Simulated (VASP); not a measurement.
Output of a VASP run:

File OSZICAR:
```
       N       E                     dE             d eps       ncg     rms          rms(c)
DAV:   1     0.114874427468E+03    0.11487E+03   -0.56790E+03  1300   0.127E+03
DAV:   2    -0.266884065203E+02   -0.14156E+03   -0.13637E+03  1798   0.456E+02
DAV:   3    -0.443229601950E+02   -0.17635E+02   -0.16449E+02  2070   0.139E+02
DAV:   4    -0.448912279709E+02   -0.56827E+00   -0.56663E+00  2076   0.242E+01
DAV:   5    -0.448983687213E+02   -0.71408E-02   -0.71366E-02  1954   0.312E+00    0.191E+01
DAV:   6    -0.402357005007E+02    0.46627E+01   -0.78136E+00  2088   0.296E+01    0.162E+01
DAV:   7    -0.401840975197E+02    0.51603E-01   -0.57205E-01  1694   0.878E+00    0.961E+00
DAV:   8    -0.410698782110E+02   -0.88578E+00   -0.60240E-01  1604   0.105E+01    0.218E+00
DAV:   9    -0.403961255185E+02    0.67375E+00   -0.23543E-01  1766   0.725E+00    0.501E-01
DAV:  10    -0.404037642606E+02   -0.76387E-02   -0.68593E-02  1796   0.300E+00    0.493E-01
DAV:  11    -0.403717722420E+02    0.31992E-01   -0.41685E-02  1736   0.238E+00    0.338E-01
DAV:  12    -0.403935428125E+02   -0.21771E-01   -0.85915E-03  1676   0.110E+00    0.331E-02
DAV:  13    -0.403930795145E+02    0.46330E-03   -0.84017E-04  1868   0.360E-01    0.945E-02
DAV:  14    -0.403933895664E+02   -0.31005E-03   -0.47292E-04  1700   0.236E-01    0.194E-02
DAV:  15    -0.403934177788E+02   -0.28212E-04   -0.23418E-05  1932   0.612E-02    0.706E-03
DAV:  16    -0.403934105576E+02    0.72212E-05   -0.77634E-06  1704   0.407E-02    0.104E-02
DAV:  17    -0.403934186750E+02   -0.81174E-05   -0.28386E-06  1702   0.187E-02    0.352E-03
DAV:  18    -0.403934189069E+02   -0.23194E-06   -0.92216E-07  1088   0.127E-02
   1 F= -.40393419E+02 E0= -.40393419E+02  d E =-.414929E-13  mag=    -0.0000     0.0000     0.0000
       N       E                     dE             ncg
       N       E                     dE             ncg
```

### OUTCAR
```
------------------------ aborting loop because EDIFF is reached ----------------------------------------
  FORCE on cell =-STRESS in cart. coord.  units (eV):
  Direction    XX          YY          ZZ          XY          YZ          ZX
  --------------------------------------------------------------------------------------
  Total       -0.0083188     -0.0083188     -0.0083188      0.0000000     -0.0000000      0.0000000
  in kB       -0.4434769     -0.4434769     -0.4434769      0.0000000     -0.0000000      0.0000000
  external PRESSURE =      -0.4434769 kB  Pullay stress =       0.0000000 kB
  volume of cell :       30.05
      direct lattice vectors                 reciprocal lattice vectors
     0.000000000  2.467688962  2.467688962    -0.202618729  0.202618729  0.202618729
     2.467688962  0.000000000  2.467688962     0.202618729 -0.202618729  0.202618729
     2.467688962  2.467688962  0.000000000     0.202618729  0.202618729 -0.202618729
 POSITION                                       TOTAL-FORCE (eV/Angst)
 -----------------------------------------------------------------------------------
      0.00000      0.00000      0.00000         0.000000      0.000000     -0.000000
      2.46769      2.46769      2.46769        -0.000000     -0.000000      0.000000
 -----------------------------------------------------------------------------------
    total drift:                                0.000000      0.000000      0.000000
  FREE ENERGIE OF THE ION-ELECTRON SYSTEM (eV)
  ---------------------------------------------------
  free  energy   TOTEN  =       -40.3934189069 eV

  energy  without entropy=      -40.3934189069  energy(sigma->0) =      -40.39341891

 Ion:    1  E_soc:     -0.3273431

 Ion:    2  E_soc:     -0.0005501
```
(Selected blocks of OUTCAR.)

### POSCAR
```
EuO
1
    0.0000000000     2.4676889616     2.4676889616
    2.4676889616     0.0000000000     2.4676889616
    2.4676889616     2.4676889616     0.0000000000
Eu O
1 1
Direct
  0.0000000000   0.0000000000   0.0000000000
  0.5000000000   0.5000000000   0.5000000000
```

Task: Write an INCAR and KPOINTS that could have produced this output.

Result: Several could match; the one computed here: the input of the run itself, r2SCAN meta-GGA with spin-orbit coupling, plane waves, VASP's PBE PAW potentials (set 64).

### INCAR
```
GGA_COMPAT = .FALSE.
SYSTEM = EuO
MAGMOM = 6*0
LSORBIT = .TRUE.
SIGMA = 0.05
METAGGA = R2SCAN
LREAL = .FALSE.   # projection in real space or not
ISMEAR = 0
LCHARG = .FALSE.
LASPH = .TRUE.   # aspherical one-centre terms
EDIFF = 1E-6
NELM = 100   # most electronic steps
ALGO = Normal
LWAVE = .FALSE.
LMAXMIX = 6   # l cut-off of mixed one-centre charges
ENCUT = 520   # plane-wave cut-off (eV)
PREC = Accurate
LMIXTAU = .TRUE.
```

KPOINTS_OPT:
```
k-points along high-symmetry lines
8
Line-mode
Reciprocal
  0.000000   0.000000   0.000000 ! GAMMA
  0.500000   0.000000   0.500000 ! X

  0.500000   0.000000   0.500000 ! X
  0.625000   0.250000   0.625000 ! U

  0.375000   0.375000   0.750000 ! K
  0.000000   0.000000   0.000000 ! GAMMA

  0.000000   0.000000   0.000000 ! GAMMA
  0.500000   0.500000   0.500000 ! L

  0.500000   0.500000   0.500000 ! L
  0.500000   0.250000   0.750000 ! W

  0.500000   0.250000   0.750000 ! W
  0.500000   0.000000   0.500000 ! X
```

### KPOINTS
```
Automatic mesh
0
gamma
8 8 8
```

POTCAR, in this order: Eu_2 O (PBE.64 set). Program: vasp_ncl.

The 4f electrons are frozen in the core of the lanthanide potential, so 4f levels, which can set the real gap, and their magnetism are missing.

The compound is EuO in the rock salt structure. It was relaxed first, which changed the volume by -11 %.
